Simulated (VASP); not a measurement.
## NbN (space group Fm-3m): computed properties

Calculation: r2SCAN meta-GGA, VASP's PBE PAW potentials (set 64) (plane waves; VASP 6.6.1).

```
Item                                                                   Value
----------------------------------  ----------------------------------------
space group                                                      Fm-3m (225)
cell                                 a = b = c = 4.411 Å, α = β = γ = 90.00°
volume per atom                                                10.73 Å³/atom
band gap (over mesh and band path)  none (metal, semimetal or under 0.01 eV)
density                                                           8.28 g/cm³
```

```cif
data_NNb
_chemical_formula_sum 'Nb1 N1'
_space_group_name_H-M_alt 'P 1'
_space_group_IT_number 1
_cell_length_a 3.11884
_cell_length_b 3.11884
_cell_length_c 3.11884
_cell_angle_alpha 60.000
_cell_angle_beta 60.000
_cell_angle_gamma 60.000
loop_
_space_group_symop_operation_xyz
  'x, y, z'
loop_
_atom_site_label
_atom_site_type_symbol
_atom_site_fract_x
_atom_site_fract_y
_atom_site_fract_z
_atom_site_occupancy
Nb1 Nb 0.50000 0.50000 0.50000 1
N1 N 0.00000 0.00000 0.00000 1
```

The structure comes from a computed database's NbN entry (Fm-3m); how it stands against other phases isn't given here. It was relaxed first. Symmetry was kept, so distortions that lower it aren't found.
